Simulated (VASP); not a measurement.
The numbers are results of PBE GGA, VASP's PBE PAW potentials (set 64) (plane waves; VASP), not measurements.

Input for VASP

### KPOINTS
```
Automatic mesh
0
Gamma
10 10 10
0 0 0
```

INCAR:
```
# general
SYSTEM  = InAs
PREC    = Accurate
ENCUT   = 480
LREAL   = .FALSE.   # projection in real space or not
LASPH   = .TRUE.

# electronic loop
EDIFF   = 1E-7   # SCF stop (eV)
NELM    = 100   # most electronic steps
ALGO    = Normal
LMAXMIX = 4   # l cut-off of mixed one-centre charges

# smearing
ISMEAR  = 1
SIGMA   = 0.1

# functional
GGA     = PE   # PBE

# ions
ISIF    = 2   # forces and stress, cell fixed

# output
LWAVE   = .FALSE.
LCHARG  = .FALSE.
```

### POSCAR
```
InAs
4.3740450
  0.0000000000   0.7071067490   0.7071067490
  0.7071067490   0.0000000000   0.7071067490
  0.7071067490   0.7071067490   0.0000000000
In As
1 1
Cart
 -0.0000000000  -0.0342932000   0.0000000000
  0.3535533745   0.3535533745   0.3535533745
```

POTCAR, in this order: In_d As (PBE.64 set). Program: vasp_std.

What VASP printed:

**OSZICAR**
```
       N       E                     dE             d eps       ncg     rms          rms(c)
DAV:   1     0.109305051623E+03    0.10931E+03   -0.80276E+03  4456   0.143E+03
DAV:   2     0.334316754070E+00   -0.10897E+03   -0.10580E+03  4631   0.312E+02
DAV:   3    -0.769090884309E+01   -0.80252E+01   -0.79505E+01  5819   0.896E+01
DAV:   4    -0.789956132331E+01   -0.20865E+00   -0.20852E+00  4982   0.167E+01
DAV:   5    -0.790931337597E+01   -0.97521E-02   -0.97516E-02  6528   0.323E+00    0.413E+00
DAV:   6    -0.766255494603E+01    0.24676E+00   -0.46112E-01  6566   0.120E+01    0.231E+00
DAV:   7    -0.764289626579E+01    0.19659E-01   -0.13383E-01  6214   0.339E+00    0.695E-01
DAV:   8    -0.764397435241E+01   -0.10781E-02   -0.12851E-02  5276   0.162E+00    0.185E-01
DAV:   9    -0.764466021276E+01   -0.68586E-03   -0.13652E-03  5426   0.474E-01    0.110E-01
DAV:  10    -0.764476718852E+01   -0.10698E-03   -0.17340E-04  6421   0.160E-01    0.754E-02
DAV:  11    -0.764481208173E+01   -0.44893E-04   -0.11712E-04  4741   0.116E-01    0.390E-02
DAV:  12    -0.764481252905E+01   -0.44732E-06   -0.64478E-06  5321   0.285E-02    0.154E-02
DAV:  13    -0.764481272109E+01   -0.19204E-06   -0.17227E-06  5304   0.914E-03    0.923E-03
DAV:  14    -0.764481291793E+01   -0.19684E-06   -0.18148E-07  4909   0.443E-03    0.328E-03
DAV:  15    -0.764481308846E+01   -0.17052E-06   -0.55876E-08  3013   0.278E-03    0.620E-04
DAV:  16    -0.764481312116E+01   -0.32700E-07   -0.10281E-08  2353   0.109E-03
   1 F= -.76448131E+01 E0= -.76448196E+01  d E =0.194307E-04
```

**OUTCAR**
```
------------------------ aborting loop because EDIFF is reached ----------------------------------------
  FORCE on cell =-STRESS in cart. coord.  units (eV):
  Direction    XX          YY          ZZ          XY          YZ          ZX
  --------------------------------------------------------------------------------------
  Total        0.2382535      0.0500819      0.2382535      0.0000000      0.0000000     -0.9704933
  in kB        6.4508226      1.3559919      6.4508226      0.0000000      0.0000000    -26.2765549
  external PRESSURE =       4.7525457 kB  Pullay stress =       0.0000000 kB
  volume of cell :       59.17
      direct lattice vectors                 reciprocal lattice vectors
     0.000000000  3.092916740  3.092916740    -0.161659702  0.161659702  0.161659702
     3.092916740  0.000000000  3.092916740     0.161659702 -0.161659702  0.161659702
     3.092916740  3.092916740  0.000000000     0.161659702  0.161659702 -0.161659702
 POSITION                                       TOTAL-FORCE (eV/Angst)
 -----------------------------------------------------------------------------------
      3.09292      6.03583      3.09292        -0.000000      0.985748     -0.000000
      1.54646      1.54646      1.54646         0.000000     -0.985748      0.000000
 -----------------------------------------------------------------------------------
    total drift:                               -0.000000     -0.000104     -0.000000
  FREE ENERGIE OF THE ION-ELECTRON SYSTEM (eV)
  ---------------------------------------------------
  free  energy   TOTEN  =        -7.6448131212 eV

  energy  without entropy=       -7.6448325518  energy(sigma->0) =       -7.64481960
```
(Selected blocks of OUTCAR.)

The compound is InAs in the zinc blende structure. This cell was strained or had an atom moved on purpose.
